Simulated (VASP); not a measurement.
# I in VASP: single point with LDA

Aim: the single point of I with LDA.

All numbers are computed with VASP 6.6.1; they aren't measurements. Logs are shortened: lines on timing, memory, paths and dates and some standing lists are left out, and cuts for length are marked.

### 1 The cell of the first run

The cell holds a single atom in a box, 1 atom: a = 14.000 Å, b = 14.400 Å, c = 14.800 Å, α = 90.00°, β = 90.00°, γ = 90.00°.

### 2 Single point, LDA, collinear spin

File INCAR:

```
  PREC = Accurate
  ENCUT = 400
  EDIFF = 1E-6
  ISMEAR = -1
  SIGMA = 0.01
  LREAL = F
  LASPH = T
  NELM = 200
  ALGO = Normal
  ISIF = 2
  LWAVE = F
  LCHARG = F
  ISPIN = 2
  MAGMOM = 1
  LORBIT = 11
  NBANDS = 14
  ISYM = 0
  GGA_COMPAT = F
```

File KPOINTS:

```
regular mesh
0
Gamma
  1 1 1
```

File POSCAR:

```
I
1.0
   14.0000000000      0.0000000000      0.0000000000
    0.0000000000     14.4000000000      0.0000000000
    0.0000000000      0.0000000000     14.8000000000
I
1
Direct
    0.5000000000      0.5000000000      0.5000000000
```

Potentials or basis: VASP PAW LDA potentials, release 64 (I).

On the command line:

```console
$ cat potpaw_LDA.64/I/POTCAR > POTCAR
$ mpirun -np 1 vasp_gam > vasp.out
```

OUTCAR:

```text
PREC = Accurate
   ENCUT = 400
   EDIFF = 1E-6
   ISMEAR = -1
   LREAL = F
   LASPH = T
   NELM = 200
   ISIF = 2
   ISPIN = 2
   LORBIT = 11
   ISYM = 0

 ion  position               nearest neighbor table
   1  0.500  0.500  0.500-

IMPORTANT INFORMATION: All symmetrisations will be switched off!
NOSYMM: (Re-)initialisation of all symmetry stuff for point group C_1.

----------------------------------------------------------------------------------------

                                     Primitive cell

  volume of cell :    2983.6800

  direct lattice vectors                    reciprocal lattice vectors
    14.000000000  0.000000000  0.000000000     0.071428571  0.000000000  0.000000000
     0.000000000 14.400000000  0.000000000     0.000000000  0.069444444  0.000000000
     0.000000000  0.000000000 14.800000000     0.000000000  0.000000000  0.067567568

  length of vectors
    14.000000000 14.400000000 14.800000000     0.071428571  0.069444444  0.067567568

  position of ions in fractional coordinates (direct lattice)
     0.500000000  0.500000000  0.500000000

  ion indices of the primitive-cell ions
   primitive index   ion index
                 1           1

----------------------------------------------------------------------------------------

 KPOINTS: regular mesh

Automatic generation of k-mesh.
 Grid dimensions read from file:
 generate k-points for:    1    1    1

 Generating k-lattice:

  Cartesian coordinates                     Fractional coordinates (reciprocal lattice)
     0.071428571  0.000000000  0.000000000     1.000000000  0.000000000  0.000000000
     0.000000000  0.069444444  0.000000000     0.000000000  1.000000000  0.000000000
     0.000000000  0.000000000  0.067567568     0.000000000  0.000000000  1.000000000

  Length of vectors
     0.071428571  0.069444444  0.067567568

  Shift w.r.t. Gamma in fractional coordinates (k-lattice)
     0.000000000  0.000000000  0.000000000

 Subroutine IBZKPT returns following result:
 ===========================================

 Found      1 irreducible k-points:

 Following reciprocal coordinates:
            Coordinates               Weight
  0.000000  0.000000  0.000000      1.000000
   k-points           NKPTS =      1   k-points in BZ     NKDIM =      1   number of bands    NBANDS=     14
   number of dos      NEDOS =    301   number of ions     NIONS =      1
   total plane-waves  NPLWV = 903168
   dimension x,y,z NGX =    96 NGY =   96 NGZ =   98
   dimension x,y,z NGXF=   192 NGYF=  192 NGZF=  196
   ions per type =               1
   NGX,Y,Z   is equivalent  to a cutoff of  11.40, 11.08, 11.01 a.u.
   NGXF,Y,Z  is equivalent  to a cutoff of  22.80, 22.17, 22.02 a.u.
 SYSTEM =  unknown system
   PREC   = accura    normal or accurate (medium, high low for compatibility)
   ISTART =      0    job   : 0-new  1-cont  2-samecut
   ICHARG =      2    charge: 1-file 2-atom 10-const
   ISPIN  =      2    spin polarized calculation?
   LNONCOLLINEAR =      F non collinear calculations
   LSORBIT =      F    spin-orbit coupling
   LASPH  =      T    aspherical Exc in radial PAW
   ENCUT  =  400.0 eV  29.40 Ry    5.42 a.u.  22.83 23.48 24.14*2*pi/ulx,y,z
   NELM   =    200;   NELMIN=  2; NELMDL= -5     # of ELM steps
   EDIFF  = 0.1E-05   stopping-criterion for ELM
   LREAL  =      F    real-space projection
   EDIFFG = 0.1E-04   stopping-criterion for IOM
   NSW    =      0    number of steps for IOM
   IBRION =     -1    ionic relax: 0-MD 1-quasi-New 2-CG
   NFREE  =      0    steps in history (QN), initial steepest desc. (CG)
   ISIF   =      2    stress and relaxation
   ISYM   =      0    0-nonsym 1-usesym 2-fastsym
   POTIM  = 0.5000    time-step for ionic-motion
   TEBEG  =    0.0;   TEEND  =   0.0 temperature during run
   PSTRESS=    0.0 pullay stress
   NELECT =       7.0000    total number of electrons
   NUPDOWN=      -1.0000    fix difference up-down
   EMIN   =  10.00;   EMAX   =-10.00  energy-range for DOS
   EFERMI =   0.00;   METHOD = LEGACY
   ISMEAR =    -1;   SIGMA  =   0.01  broadening in eV -4-tet -1-fermi 0-gaus
   EFERMI_NEDOS =   21; number of points for ismear=-14 and -15
   IALGO  =     38    algorithm
   IMIX   =      4    mixing-type and parameters
     AMIX     =   0.40;   BMIX     =  1.00
     AMIX_MAG =   1.60;   BMIX_MAG =  1.00
  volume/ion in A,a.u.               =    2983.68     20134.87
  Fermi-wavevector in a.u.,A,eV,Ry     =   0.217532  0.411076  0.643831  0.047320
  Thomas-Fermi vector in A             =   0.994525
   LORBIT       =     11    0 simple, 1 ext, 2 COOP (PROOUT), +10 PAW based schemes
   GGA     = CA    functional components
   LHFCALC =     F    Hartree Fock is set to
   AEXX    =    0.0000 exact exchange contribution
   IVDW    =     0    specifies the selected vdW correction
   LEPSILON=     F    determine dielectric tensor
   LRPA    =     F    only Hartree local field effects (RPA)
 spin polarized calculation
  energy-cutoff  :      400.00
  volume of cell :     2983.68
 maximum number of plane-waves:     27122
 NGX is ok and might be reduce to    90
   NGX = 45   NGY = 47   NGZ = 49

 number of electron       7.0000002 magnetization       1.0000000

 Free energy of the ion-electron system (eV)
  ---------------------------------------------------
  ext. energy  EPLUGINS =         0.00000000
  ---------------------------------------------------
  free energy    TOTEN  =        -0.14151793 eV

  energy without entropy =       -0.12242313  energy(sigma->0) =       -0.13197053

 E-fermi :  -6.8566     XC(G=0):  -0.3429

 val. band max:       -6.8633805816   @ k =   0.0000   0.0000   0.0000
 cond. band min:      -0.4614891884   @ k =   0.0000   0.0000   0.0000
 fundamental gap:      6.4018913932
 Fermi energy:        -6.8566135698

 spin component 1

 k-point     1 :       0.0000    0.0000    0.0000
  band No.  band energies     occupation
      1     -17.7111      1.00000
      2      -7.3471      1.00000
      3      -7.3462      1.00000
      4      -7.3456      1.00000
      5      -0.4615      0.00000
      6       0.3512      0.00000
      7       0.5411      0.00000
      8       0.5725      0.00000
      9       0.6063      0.00000
     10       0.6385      0.00000
     11       0.6697      0.00000
     12       1.0787      0.00000
     13       1.0974      0.00000
     14       1.1136      0.00000
 Fermi energy:        -6.8566135698

 spin component 2

 k-point     1 :       0.0000    0.0000    0.0000
  band No.  band energies     occupation
      1     -17.2137      1.00000
      2      -6.8637      0.67045
      3      -6.8635      0.66655
      4      -6.8634      0.66300
      5      -0.4076      0.00000
      6       0.3704      0.00000
      7       0.5567      0.00000
      8       0.5894      0.00000
      9       0.6240      0.00000
     10       0.6500      0.00000
     11       0.6848      0.00000
     12       1.1241      0.00000
     13       1.1456      0.00000
     14       1.1649      0.00000

------------------------ aborting loop because EDIFF is reached ----------------------------------------

  FORCE on cell =-STRESS in cart. coord.  units (eV):
  Direction    XX          YY          ZZ          XY          YZ          ZX
  --------------------------------------------------------------------------------------
  -------------------------------------------------------------------------------------
  Total       -0.0013392      0.0095678     -0.0154983     -0.0025772     -0.0175224      0.0063631
  in kB       -0.0007191      0.0051377     -0.0083223     -0.0013839     -0.0094092      0.0034169
  external PRESSURE =      -0.0013012 kB  Pullay stress =       0.0000000 kB

 VOLUME and BASIS-vectors are now :
 -----------------------------------------------------------------------------
  energy-cutoff  :      400.00
  volume of cell :     2983.68
      direct lattice vectors                 reciprocal lattice vectors
    14.000000000  0.000000000  0.000000000     0.071428571  0.000000000  0.000000000
     0.000000000 14.400000000  0.000000000     0.000000000  0.069444444  0.000000000
     0.000000000  0.000000000 14.800000000     0.000000000  0.000000000  0.067567568

 POSITION                                       TOTAL-FORCE (eV/Angst)
 -----------------------------------------------------------------------------------
      7.00000      7.20000      7.40000        -0.000000      0.000000     -0.000001
 -----------------------------------------------------------------------------------
    total drift:                               -0.000000      0.000000     -0.000001

  FREE ENERGIE OF THE ION-ELECTRON SYSTEM (eV)
  ---------------------------------------------------
  free  energy   TOTEN  =        -0.1415179344 eV

  energy  without entropy=       -0.1224231337  energy(sigma->0) =       -0.13197053

 total charge

# of ion       s       p       d       tot
------------------------------------------
    1        1.531   2.649   0.000   4.180

 magnetization (x)

# of ion       s       p       d       tot
------------------------------------------
    1        0.009   0.551   0.000   0.560
```

OSZICAR:

```text
N       E                     dE             d eps       ncg     rms          rms(c)
DAV:   1     0.456850539629E+02    0.45685E+02   -0.91215E+02    72   0.175E+02
DAV:   2     0.113660942651E+02   -0.34319E+02   -0.34069E+02   100   0.206E+01
DAV:   3     0.503334370824E+00   -0.10863E+02   -0.10849E+02    76   0.217E+01
DAV:   4    -0.128460612334E+00   -0.63179E+00   -0.61529E+00    74   0.618E+00
DAV:   5    -0.139464219496E+00   -0.11004E-01   -0.10842E-01    74   0.114E+00    0.576E-01
DAV:   6    -0.141298656421E+00   -0.18344E-02   -0.49683E-03    68   0.274E-01    0.220E-01
DAV:   7    -0.141453041159E+00   -0.15438E-03   -0.27019E-04    74   0.689E-02    0.701E-02
DAV:   8    -0.141475736997E+00   -0.22696E-04   -0.36331E-05    62   0.178E-02    0.483E-02
DAV:   9    -0.141525061478E+00   -0.49324E-04   -0.21033E-04    62   0.223E-02    0.139E-01
DAV:  10    -0.141515893530E+00    0.91679E-05   -0.17286E-05    80   0.104E-02    0.135E-01
DAV:  11    -0.141495337845E+00    0.20556E-04   -0.48562E-05    56   0.186E-02    0.546E-02
DAV:  12    -0.141504752715E+00   -0.94149E-05   -0.38622E-05    74   0.103E-02    0.371E-02
DAV:  13    -0.141518730249E+00   -0.13978E-04   -0.11831E-05    56   0.714E-03    0.748E-02
DAV:  14    -0.141515584975E+00    0.31453E-05   -0.10800E-05    56   0.460E-03    0.626E-02
DAV:  15    -0.141508721022E+00    0.68640E-05   -0.96811E-06    56   0.865E-03    0.850E-03
DAV:  16    -0.141515479690E+00   -0.67587E-05   -0.45041E-06    68   0.320E-03    0.113E-02
DAV:  17    -0.141517609488E+00   -0.21298E-05   -0.98277E-07    70   0.199E-03    0.189E-02
DAV:  18    -0.141517934401E+00   -0.32491E-06   -0.29611E-07    62   0.101E-03
   1 F= -.14151793E+00 E0= -.13197053E+00  d E =-.190948E-01  mag=     1.0000
```

stdout:

```text
POSCAR found type information on POSCAR I
 POSCAR found :  1 types and       1 ions
 scaLAPACK will be used
 LDA part: xc-table for (Slater(with rela. corr.)+CA(PZ))
 , standard interpolation
 POSCAR, INCAR and KPOINTS ok, starting setup
 FFT: planning ... GRIDC
 FFT: planning ... GRID_SOFT
 FFT: planning ... GRID
 WAVECAR not read
 entering main loop
```

Run time: 2.1 min. Hardware: 1 thread of Intel Xeon (Emerald Rapids), shared host; peak memory 1.1 GiB.

Results:

- Free energy: -0.1415 eV
- Pressure: 0.0 GPa
- Band gap on the k mesh: zero (filled and empty bands touch)
- Net moment: 1.00 μB per cell
- Site moments: I +0.56 μB
- Valence electrons inside the program's atomic spheres: I 4.18

Caveat: spin-orbit coupling is left out, which moves the levels of the heavy elements.

The gap in the log of VASP goes by the Fermi energy; the results here count the filled bands.